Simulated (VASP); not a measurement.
# Si7C (P1) in VASP: single point with r2SCAN

Aim: the single point of Si7C with r2SCAN.

Program: VASP 6.6.1. These are calculated values, not measurements. Logs are shortened: lines on timing, memory, paths and dates and some standing lists are left out, and cuts for length are marked.

### 1 The cell of the first run

The typed cell holds 64 atoms: a = 10.321 Å, b = 10.321 Å, c = 10.321 Å, α = 90.00°, β = 90.00°, γ = 90.00°.

### 2 Single point, r2SCAN

POSCAR reads:

```
Si7C
1.0
   10.3208010000      0.0000000000      0.0000000000
    0.0000000000     10.3208010000      0.0000000000
    0.0000000000      0.0000000000     10.3208010000
C Si
8 56
Direct
    0.0154040000      0.9886850000      0.9993720000
    0.4674370000      0.5272140000      0.9866520000
    0.4776220000      0.5006440000      0.5035690000
    0.2576250000      0.2601420000      0.4969710000
    0.2670260000      0.7285610000      0.9884650000
    0.2577360000      0.7372020000      0.5065280000
    0.3666230000      0.6210500000      0.9012360000
    0.1360690000      0.3856870000      0.8730520000
    0.0158080000      0.0037780000      0.5025390000
    0.0217600000      0.4886890000      0.9802920000
    0.0065740000      0.4979000000      0.5035280000
    0.4916000000      0.9961180000      0.0005820000
    0.4906200000      0.9990420000      0.5049110000
    0.1131150000      0.1082140000      0.1062310000
    0.1497560000      0.1545240000      0.6116760000
    0.1485470000      0.6334550000      0.1011340000
    0.1482540000      0.6370180000      0.6222050000
    0.6224060000      0.1284180000      0.1267890000
    0.6294820000      0.1245540000      0.6352790000
    0.5959260000      0.6123250000      0.1031990000
    0.5896140000      0.6053280000      0.6133890000
    0.2337130000      0.2679310000      0.9831600000
    0.7495160000      0.2542750000      0.9936550000
    0.7450360000      0.2585280000      0.5029390000
    0.7551640000      0.7453390000      0.0052840000
    0.7384580000      0.7430850000      0.4992410000
    0.3820600000      0.4015010000      0.1020110000
    0.3703920000      0.3790570000      0.6041790000
    0.3585110000      0.8480330000      0.1054380000
    0.3572940000      0.8477260000      0.6191760000
    0.8814040000      0.3787170000      0.1240320000
    0.8778800000      0.3718890000      0.6430680000
    0.9016340000      0.8900180000      0.1092310000
    0.8774980000      0.8752560000      0.6233290000
    0.2486220000      0.9906010000      0.2472530000
    0.2433690000      0.9946560000      0.7430920000
    0.2555700000      0.5052960000      0.2547560000
    0.2567330000      0.5037240000      0.7777200000
    0.7589210000      0.9995270000      0.2398840000
    0.7614350000      0.9998180000      0.7603850000
    0.7311930000      0.4979650000      0.2424030000
    0.7303200000      0.4994300000      0.7488340000
    0.3593960000      0.1455350000      0.3845530000
    0.3685250000      0.1290310000      0.8677160000
    0.3713410000      0.6235030000      0.4070020000
    0.8737010000      0.1250000000      0.3770910000
    0.9122410000      0.1087190000      0.8914050000
    0.8738550000      0.6232250000      0.3628480000
    0.8770930000      0.6179830000      0.8664490000
    0.0044410000      0.2426530000      0.2477250000
    0.0333200000      0.2671190000      0.7696530000
    0.0172600000      0.7524820000      0.2427550000
    0.0094400000      0.7540080000      0.7517430000
    0.4943780000      0.2665630000      0.2473730000
    0.4972280000      0.2622320000      0.7463900000
    0.4879980000      0.7396220000      0.2536430000
    0.4692110000      0.7207770000      0.7714170000
    0.1427540000      0.3576690000      0.3852580000
    0.1503840000      0.8509380000      0.3962960000
    0.1342560000      0.8678410000      0.8990150000
    0.5982730000      0.3987350000      0.3966280000
    0.5911730000      0.4047250000      0.8941410000
    0.6222890000      0.8782070000      0.3649310000
    0.6209060000      0.8654500000      0.8717500000
```

INCAR.step1 reads:

```
PREC     = Accurate       # precision mode
ENCUT    = 520            # plane-wave cutoff, eV
ISMEAR   = -1             # smearing method
SIGMA    = 0.05           # smearing width, eV
LREAL    = Auto         
LASPH    = T              # aspherical terms in the spheres
NELM     = 80             # most SCF steps
NBANDS   = 166            # bands
ISYM     = 0            
GGA      = PE             # functional
ALGO     = Normal         # electronic algorithm
EDIFF    = 1E-4           # SCF threshold, eV
LWAVE    = T              # write WAVECAR
LCHARG   = F              # write CHGCAR
```

INCAR.step2 reads:

```
PREC     = Accurate       # precision mode
ENCUT    = 520            # plane-wave cutoff, eV
EDIFF    = 1E-6           # SCF threshold, eV
ISMEAR   = -1             # smearing method
SIGMA    = 0.05           # smearing width, eV
LREAL    = Auto         
LASPH    = T              # aspherical terms in the spheres
NELM     = 80             # most SCF steps
ALGO     = Normal         # electronic algorithm
ISIF     = 2              # what is computed and relaxed
LWAVE    = F              # write WAVECAR
LCHARG   = F              # write CHGCAR
METAGGA  = R2SCAN         # meta-GGA
LMIXTAU  = T            
NBANDS   = 166            # bands
ISYM     = 0            
ISTART   = 1
```

KPOINTS reads:

```
Automatic mesh
0
Gamma
  1 1 1
  0.25 0.25 0.25
```

Potentials or basis: VASP PAW PBE potentials, release 64 (C, Si).

Started as:

```bash
> cat potpaw_PBE.64/C/POTCAR potpaw_PBE.64/Si/POTCAR > POTCAR
> cp INCAR.step1 INCAR
> mpirun -np 1 vasp_std > vasp.out
> cp INCAR.step2 INCAR
> mpirun -np 1 vasp_std > vasp.out
```

OUTCAR:

```text
PREC = Accurate
   ENCUT = 520
   EDIFF = 1E-6
   ISMEAR = -1
   LREAL = Auto
   LASPH = T
   NELM = 80
   ISIF = 2
   METAGGA = R2SCAN
   ISYM = 0
   ISTART = 1

 ion  position               nearest neighbor table
   1  0.015  0.989  0.999-  33 1.92  14 1.94  47 1.98  60 2.03
   2  0.467  0.527  0.987-   7 1.67  27 1.97  20 1.99  62 2.03
   3  0.478  0.501  0.504-  21 1.95  45 1.95  61 1.97  28 1.97
   4  0.258  0.260  0.497-  58 1.94  15 1.96  43 1.96  28 2.02
   5  0.267  0.729  0.988-   7 1.76  16 1.95  29 1.97  60 2.19
   6  0.258  0.737  0.507-  30 1.93  17 1.94  45 1.95  59 1.97
   7  0.367  0.621  0.901-   2 1.67   5 1.76  57 1.99  38 2.09
   8  0.136  0.386  0.873-  10 1.94  51 1.94  22 1.95  38 2.00
   9  0.016  0.004  0.503-  34 2.31  46 2.32  15 2.37  59 2.37
  10  0.022  0.489  0.980-   8 1.94  49 2.32  16 2.35  31 2.36
  11  0.007  0.498  0.504-  32 2.35  58 2.36  48 2.38  17 2.39
  12  0.492  0.996  0.001-  64 2.32  44 2.32  18 2.32  29 2.32
  13  0.491  0.999  0.505-  63 2.34  19 2.35  43 2.38  30 2.39
  14  0.113  0.108  0.106-   1 1.94  50 2.31  35 2.36  22 2.42  47 3.04  33 3.14
  15  0.150  0.155  0.612-   4 1.96  51 2.34  36 2.34   9 2.37  58 3.14
  16  0.149  0.633  0.101-   5 1.95  52 2.34  37 2.34  10 2.35  29 3.10
  17  0.148  0.637  0.622-   6 1.94  53 2.30  11 2.39  38 2.39  30 3.06
[... 33 lines left out ...]
  51  0.033  0.267  0.770-   8 1.94  32 2.33  15 2.34  47 2.41  22 3.02
  52  0.017  0.752  0.243-  33 2.31  59 2.33  16 2.34  48 2.35
  53  0.009  0.754  0.752-  34 2.28  49 2.29  17 2.30  60 2.31
  54  0.494  0.267  0.247-  18 2.31  61 2.32  43 2.35  27 2.35
  55  0.497  0.262  0.746-  19 2.28  44 2.29  28 2.31  62 2.33
  56  0.488  0.740  0.254-  63 2.30  29 2.32  20 2.32  45 2.32
  57  0.469  0.721  0.771-   7 1.99  30 2.35  21 2.37  64 2.40  38 3.14
  58  0.143  0.358  0.385-   4 1.94  50 2.34  37 2.34  11 2.36  43 3.13  15 3.14
  59  0.150  0.851  0.396-   6 1.97  52 2.33  35 2.34   9 2.37  30 3.14
  60  0.134  0.868  0.899-   1 2.03   5 2.19  53 2.31  36 2.36
  61  0.598  0.399  0.397-   3 1.97  54 2.32  41 2.34  24 2.36  21 3.09
  62  0.591  0.405  0.894-   2 2.03  42 2.29  55 2.33  23 2.48  20 3.04  27 3.04
  63  0.622  0.878  0.365-  39 2.29  56 2.30  26 2.30  13 2.34
  64  0.621  0.865  0.872-  40 2.31  25 2.31  12 2.32  57 2.40

IMPORTANT INFORMATION: All symmetrisations will be switched off!
NOSYMM: (Re-)initialisation of all symmetry stuff for point group C_1.

----------------------------------------------------------------------------------------

                                     Primitive cell

  volume of cell :    1099.3607

[... 197 lines left out ...]
   ISIF   =      2    stress and relaxation
   ISYM   =      0    0-nonsym 1-usesym 2-fastsym
   POTIM  = 0.5000    time-step for ionic-motion
   TEBEG  =    0.0;   TEEND  =   0.0 temperature during run
   PSTRESS=    0.0 pullay stress
   NELECT =     256.0000    total number of electrons
   NUPDOWN=      -1.0000    fix difference up-down
   EMIN   =  10.00;   EMAX   =-10.00  energy-range for DOS
   EFERMI =   0.00;   METHOD = LEGACY
   ISMEAR =    -1;   SIGMA  =   0.05  broadening in eV -4-tet -1-fermi 0-gaus
   EFERMI_NEDOS =   21; number of points for ismear=-14 and -15
   IALGO  =     38    algorithm
   IMIX   =      4    mixing-type and parameters
     AMIX     =   0.40;   BMIX     =  1.00
     AMIX_MAG =   1.60;   BMIX_MAG =  1.00
  volume/ion in A,a.u.               =      17.18       115.92
  Fermi-wavevector in a.u.,A,eV,Ry     =   1.007182  1.903299 13.801970  1.014416
  Thomas-Fermi vector in A             =   2.139971
   LORBIT       =      0    0 simple, 1 ext, 2 COOP (PROOUT), +10 PAW based schemes
   METAGGA = R2SCAN    functional components
   LHFCALC =     F    Hartree Fock is set to
   AEXX    =    0.0000 exact exchange contribution
   IVDW    =     0    specifies the selected vdW correction
   LEPSILON=     F    determine dielectric tensor
   LRPA    =     F    only Hartree local field effects (RPA)
 non-spin polarized calculation
  energy-cutoff  :      520.00
  volume of cell :     1099.36
 maximum number of plane-waves:     29623
 NGX is ok and might be reduce to    80
   NGX = 39   NGY = 39   NGZ = 39

 number of electron     256.0000002 magnetization

 Free energy of the ion-electron system (eV)
  ---------------------------------------------------
  ext. energy  EPLUGINS =         0.00000000
  ---------------------------------------------------
  free energy    TOTEN  =      -559.46502656 eV

  energy without entropy =     -559.46327550  energy(sigma->0) =     -559.46415103

 E-fermi :   6.8265     XC(G=0): -10.3352

 val. band max:        6.4967098234   @ k =   0.2500   0.2500   0.2500
 cond. band min:       7.1287395516   @ k =  -0.2500  -0.2500   0.2500
 fundamental gap:      0.6320297282
 Fermi energy:         6.8264612467

 k-point     1 :       0.2500    0.2500    0.2500
  band No.  band energies     occupation
      1      -8.8745      2.00000
      2      -7.8917      2.00000
      3      -7.5618      2.00000
      4      -7.3885      2.00000
      5      -7.2472      2.00000
      6      -6.9633      2.00000
[... 561 lines left out ...]
    139       8.5611      0.00000
    140       8.6311      0.00000
 [bands above 140 left out]

------------------------ aborting loop because EDIFF is reached ----------------------------------------

  FORCE on cell =-STRESS in cart. coord.  units (eV):
  Direction    XX          YY          ZZ          XY          YZ          ZX
  --------------------------------------------------------------------------------------
  -------------------------------------------------------------------------------------
  Total        2.7319023      3.7644300      5.1562309     -0.1645312     -0.9160947     -0.3854434
  in kB        3.9813974      5.4861743      7.5145456     -0.2397832     -1.3350906     -0.5617343
  external PRESSURE =       5.6607058 kB  Pullay stress =       0.0000000 kB

 VOLUME and BASIS-vectors are now :
 -----------------------------------------------------------------------------
  energy-cutoff  :      520.00
  volume of cell :     1099.36
      direct lattice vectors                 reciprocal lattice vectors
    10.320801000  0.000000000  0.000000000     0.096891704  0.000000000  0.000000000
     0.000000000 10.320801000  0.000000000     0.000000000  0.096891704  0.000000000
     0.000000000  0.000000000 10.320801000     0.000000000  0.000000000  0.096891704

 POSITION                                       TOTAL-FORCE (eV/Angst)
 -----------------------------------------------------------------------------------
      0.15898     10.20402     10.31432         0.019352      0.079544      0.122176
      4.82432      5.44127     10.18304         0.415630     -0.174212      0.383245
      4.92944      5.16705      5.19724         0.108122      0.053390      0.068104
      2.65890      2.68487      5.12914         0.129632      0.046850      0.079415
      2.75592      7.51933     10.20175        -0.165084      0.262536      0.383404
      2.66004      7.60852      5.22777         0.058727      0.080609      0.092677
[... 56 lines left out ...]
      6.42252      9.06380      3.76638        -0.026631     -0.048412     -0.032648
      6.40825      8.93214      8.99716        -0.055009     -0.038144      0.061115
 -----------------------------------------------------------------------------------
    total drift:                               -0.011619      0.002745     -0.009383

  FREE ENERGIE OF THE ION-ELECTRON SYSTEM (eV)
  ---------------------------------------------------
  free  energy   TOTEN  =      -559.4650265583 eV

  energy  without entropy=     -559.4632754999  energy(sigma->0) =     -559.46415103
```

Run time: 48 min. Hardware: 1 thread of Intel Xeon Platinum 8488C (Sapphire Rapids), shared host; peak memory 1.3 GiB.

What came out:

* Free energy: -559.4650 eV
* Pressure: 0.6 GPa
* Largest force: 0.592 eV/Å
* Band gap on the k mesh: 0.63 eV

Forces on the atoms (eV/Å):
```
C    0.019  0.080  0.122
C    0.416 -0.174  0.383
C    0.108  0.053  0.068
C    0.130  0.047  0.079
C   -0.165  0.263  0.383
C    0.059  0.081  0.093
C   -0.122 -0.187 -0.475
C   -0.079 -0.137 -0.050
Si  -0.076  0.104 -0.035
Si  -0.001  0.156  0.066
Si   0.128  0.029  0.008
Si   0.030  0.010 -0.055
Si   0.090  0.004  0.006
Si   0.068  0.009  0.160
Si  -0.216 -0.175  0.075
Si  -0.063 -0.157 -0.027
Si  -0.223 -0.138 -0.085
Si  -0.028 -0.052  0.013
Si  -0.050  0.011 -0.055
Si  -0.011  0.225  0.123
Si   0.012  0.013  0.166
Si   0.251  0.044  0.077
Si   0.032 -0.042  0.198
Si   0.060 -0.098  0.102
Si   0.013  0.053 -0.179
Si   0.079  0.116  0.026
Si  -0.300 -0.127  0.043
Si   0.018 -0.046  0.062
Si   0.271  0.006  0.077
Si   0.089  0.056  0.033
Si  -0.067 -0.086 -0.011
Si   0.010 -0.001 -0.100
Si  -0.157 -0.169  0.054
Si  -0.081 -0.013  0.042
Si  -0.019  0.149  0.073
Si   0.162  0.123  0.106
Si  -0.038 -0.043  0.072
Si  -0.127 -0.012 -0.036
Si  -0.069  0.061  0.090
Si   0.077 -0.064 -0.091
Si   0.160  0.096  0.065
Si   0.121  0.089  0.073
Si   0.035 -0.115 -0.193
Si   0.067 -0.065 -0.050
Si  -0.100 -0.082 -0.231
Si   0.030 -0.002 -0.022
Si  -0.178  0.057 -0.207
Si  -0.012  0.042 -0.040
Si  -0.049  0.087 -0.027
Si   0.098 -0.017  0.065
Si  -0.063  0.029 -0.136
Si  -0.052 -0.083  0.119
Si  -0.072 -0.082  0.116
Si  -0.096 -0.011  0.095
Si  -0.152 -0.020  0.090
Si   0.085  0.100 -0.104
Si   0.244  0.200 -0.128
Si  -0.113  0.054 -0.140
Si  -0.125  0.062 -0.128
Si  -0.137  0.013 -0.293
Si   0.094 -0.143 -0.172
Si   0.068 -0.099 -0.384
Si  -0.027 -0.048 -0.033
Si  -0.055 -0.038  0.061
```

Stress tensor (GPa, compression positive):
```
 0.40 -0.02 -0.06
-0.02  0.55 -0.13
-0.06 -0.13  0.75
```

Caveat: semilocal functionals underestimate gaps, and a narrow one can read as zero; the PAW data sets were made with another functional, which shifts forces and pressure a little; a shifted mesh leaves out Γ, where band edges can lie. A k mesh can miss the band edges.
